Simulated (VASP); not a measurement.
A convergence study with VASP on Pt₃Ti (L1_2): a few settings are varied, all else stays as given below, so the limit is that of these other settings. The cell's lengths are 1 % over those of the tabulated start and one atom is moved, so it is off equilibrium.

```
CELL_PARAMETERS angstrom
      3.95920     0.00000     0.00000
      0.00000     3.95920     0.00000
      0.00000     0.00000     3.95920
ATOMIC_POSITIONS crystal
  Ti 0.00000 0.00000 0.00000
  Pt 0.00000 0.50000 0.50000
  Pt 0.50000 0.00000 0.50000
  Pt 0.51531 0.50000 0.00000
```

All values below come from PBE GGA, VASP's PBE PAW potentials (set 64) (plane waves; VASP). The last row used: LREAL = Auto, 600 eV cut-off, 7×7×7 Γ-centred mesh, first-order Methfessel-Paxton smearing of 0.10 eV, potentials Ti_sv Pt.

```tsv
setting	E (eV/atom)	pressure (GPa)	largest force (eV/Å)	plane waves
ENCUT = 300, LREAL = .FALSE., PREC = Normal	[?]	[?]	0.413	742
ENCUT = 400, LREAL = .FALSE., PREC = Normal	-7.3812	-2.21	0.417	1145
ENCUT = 500, LREAL = .FALSE., PREC = Normal	-7.3826	-2.08	0.416	1592
ENCUT = 600, LREAL = .FALSE., PREC = Normal	-7.3827	-2.03	0.416	2103
ENCUT = 500, LREAL = .FALSE., PREC = Accurate	-7.3826	-2.08	0.416	1592
ENCUT = 600, LREAL = .FALSE., PREC = Accurate	-7.3827	-2.03	0.416	2103
ENCUT = 300, LREAL = Auto, PREC = Normal	-7.3828	-2.84	0.406	742
ENCUT = 400, LREAL = Auto, PREC = Normal	-7.3807	-2.31	0.403	1145
ENCUT = 500, LREAL = Auto, PREC = Normal	-7.3836	-1.94	0.426	1592
ENCUT = 600, LREAL = Auto, PREC = Normal	-7.3832	-1.92	0.414	2103
ENCUT = 300, LREAL = Auto, PREC = Accurate	-7.3836	-2.56	0.414	742
ENCUT = 400, LREAL = Auto, PREC = Accurate	-7.3811	-2.15	0.419	1145
ENCUT = 500, LREAL = Auto, PREC = Accurate	-7.3832	-2.39	0.413	1592
ENCUT = 600, LREAL = Auto, PREC = Accurate	-7.3832	[?]	[?]	2103
```

Problem. Some entries are withheld; supply them.

Solution. 
- ENCUT = 300, LREAL = .FALSE., PREC = Normal, E (eV/atom): -7.3835
- ENCUT = 300, LREAL = .FALSE., PREC = Normal, pressure (GPa): -2.55
- ENCUT = 600, LREAL = Auto, PREC = Accurate, pressure (GPa): -1.99
- ENCUT = 600, LREAL = Auto, PREC = Accurate, largest force (eV/Å): 0.418

Left out are rungs that failed or repeat a setting and relaxations that didn't move; long series are thinned to 24 rows.

The compound is Pt3Ti in the L1_2 structure. The cell was not relaxed at this level, it is distorted from the ideal structure.
